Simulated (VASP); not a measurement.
Output of a VASP run:

File OSZICAR:
```
       N       E                     dE             d eps       ncg     rms          rms(c)
DAV:   1    -0.726811786805E+02   -0.72681E+02   -0.17993E-03  1068   0.262E-01    0.639E-02
DAV:   2    -0.726810210946E+02    0.15759E-03   -0.47565E-03  1044   0.417E-01    0.679E-02
DAV:   3    -0.726807880896E+02    0.23301E-03   -0.89295E-04  1020   0.274E-01    0.904E-03
DAV:   4    -0.726807942143E+02   -0.61247E-05   -0.99314E-05  1084   0.525E-02    0.742E-03
DAV:   5    -0.726807928511E+02    0.13632E-05   -0.97375E-06   972   0.265E-02    0.196E-03
DAV:   6    -0.726807935066E+02   -0.65551E-06   -0.79439E-07   524   0.583E-03
   1 F= -.72680794E+02 E0= -.72680337E+02  d E =-.136913E-02
```

### OUTCAR
```
------------------------ aborting loop because EDIFF is reached ----------------------------------------
  FORCE on cell =-STRESS in cart. coord.  units (eV):
  Direction    XX          YY          ZZ          XY          YZ          ZX
  --------------------------------------------------------------------------------------
  Total       -5.8718061     -5.8718054      0.0719991     -0.0000000      0.0000000     -0.0000000
  in kB      -13.1379759    -13.1379743      0.1610958     -0.0000000      0.0000000     -0.0000000
  external PRESSURE =      -8.7049515 kB  Pullay stress =       0.0000000 kB
  volume of cell :      716.07
      direct lattice vectors                 reciprocal lattice vectors
     5.808152275  0.000000000  0.000000000     0.172171795  0.099403438  0.000000000
    -2.904076137  5.030007104  0.000000000     0.000000000  0.198806876  0.000000000
     0.000000000  0.000000000 24.510221571     0.000000000  0.000000000  0.040799305
 POSITION                                       TOTAL-FORCE (eV/Angst)
 -----------------------------------------------------------------------------------
      0.00000      0.00000      8.71118         0.000000      0.000000     -0.013855
     -0.00000      3.35334     11.11491        -0.000000      0.000000      0.016846
      2.90408      1.67667     13.39532         0.000000      0.000000     -0.016846
      0.00000      0.00000     15.79904         0.000000      0.000000      0.013855
      1.46480      2.50764      8.55858        -0.003126      0.001805     -0.002950
      2.90408      0.01473      8.55858        -0.000000     -0.003610     -0.002950
      4.34336      2.50764      8.55858         0.003126      0.001805     -0.002950
      4.33301      0.85167     11.02010        -0.004961      0.002864     -0.006795
      2.90407      3.32667     11.02010         0.000000     -0.005729     -0.006795
      1.47513      0.85167     11.02010         0.004961      0.002864     -0.006795
     -1.42894      4.17834     13.49012         0.004961     -0.002864      0.006795
      0.00000      1.70334     13.49012        -0.000000      0.005729      0.006795
      1.42894      4.17834     13.49012        -0.004961     -0.002864      0.006795
      1.43928      2.52237     15.95164         0.003126     -0.001805      0.002950
     -0.00000      5.01527     15.95164         0.000000      0.003610      0.002950
     -1.43928      2.52237     15.95164        -0.003126     -0.001805      0.002950
 -----------------------------------------------------------------------------------
    total drift:                                0.000000     -0.000000      0.000000
  FREE ENERGIE OF THE ION-ELECTRON SYSTEM (eV)
  ---------------------------------------------------
  free  energy   TOTEN  =       -72.6807935066 eV

  energy  without entropy=      -72.6794243760  energy(sigma->0) =      -72.68033713

 total charge

# of ion       s       p       d       tot
------------------------------------------
    1        2.190   6.129   1.158   9.477
    2        2.187   6.138   1.204   9.529
    3        2.187   6.138   1.204   9.529
    4        2.190   6.129   1.158   9.477
    5        0.445   0.327   0.000   0.773
    6        0.445   0.327   0.000   0.773
    7        0.445   0.327   0.000   0.773
    8        0.428   0.366   0.000   0.794
    9        0.428   0.366   0.000   0.794
   10        0.428   0.366   0.000   0.794
   11        0.428   0.366   0.000   0.794
   12        0.428   0.366   0.000   0.794
   13        0.428   0.366   0.000   0.794
   14        0.445   0.327   0.000   0.773
   15        0.445   0.327   0.000   0.773
   16        0.445   0.327   0.000   0.773
--------------------------------------------------
tot         13.992  28.693   4.725  47.411
```
(Selected blocks of OUTCAR.)

**POSCAR**
```
Al3Sc(111) slab
1
    5.8081522746     0.0000000000     0.0000000000
   -2.9040761373     5.0300071042     0.0000000000
    0.0000000000     0.0000000000    24.5102215711
Sc Al
4 12
Direct
  0.0000000000   0.0000000000   0.3554099797
  0.3333330000   0.6666670000   0.4534804341
  0.6666670000   0.3333330000   0.5465195659
  0.0000000000   0.0000000000   0.6445900203
  0.5014644505   0.4985355495   0.3491840491
  0.5014644505   0.0029289009   0.3491840491
  0.9970710991   0.4985355495   0.3491840491
  0.8306818071   0.1693181929   0.4496123323
  0.8306818071   0.6613646141   0.4496123323
  0.3386353859   0.1693181929   0.4496123323
  0.1693181929   0.8306818071   0.5503876677
  0.1693181929   0.3386353859   0.5503876677
  0.6613646141   0.8306818071   0.5503876677
  0.4985355495   0.5014644505   0.6508159509
  0.4985355495   0.9970710991   0.6508159509
  0.0029289009   0.5014644505   0.6508159509
```

### Question
Write an INCAR and KPOINTS that could have produced this output.

### Answer
One answer among several that fit: the input of the run itself, PBE GGA, plane waves, VASP's PBE PAW potentials (set 64).

**KPOINTS**
```
Automatic mesh
0
Gamma
6 6 1
0 0 0
```

**INCAR**
```
# general
SYSTEM  = Al3Sc(111) slab
PREC    = Normal
ENCUT   = 400   # plane-wave cut-off (eV)
LREAL   = .FALSE.
LASPH   = .TRUE.   # aspherical one-centre terms

# electronic loop
EDIFF   = 1E-6
NELM    = 100
NELMIN  = 4
ALGO    = Normal
LMAXMIX = 4   # l cut-off of mixed one-centre charges

# smearing
ISMEAR  = 1
SIGMA   = 0.1   # width (eV)

# functional
GGA     = PE

# output
LWAVE   = .FALSE.
LCHARG  = .FALSE.
LORBIT  = 11   # lm-projected
LVHAR   = .TRUE.

# other
LDIPOL  = .TRUE.
IDIPOL  = 3
DIPOL   = 0.5 0.5 0.5
```

POTCAR, in this order: Sc_sv Al (PBE.64 set). Program: vasp_std. Read from the step before: WAVECAR.

The cell is a thin slab with vacuum, built from Al3Sc (L1_2): (111) face.
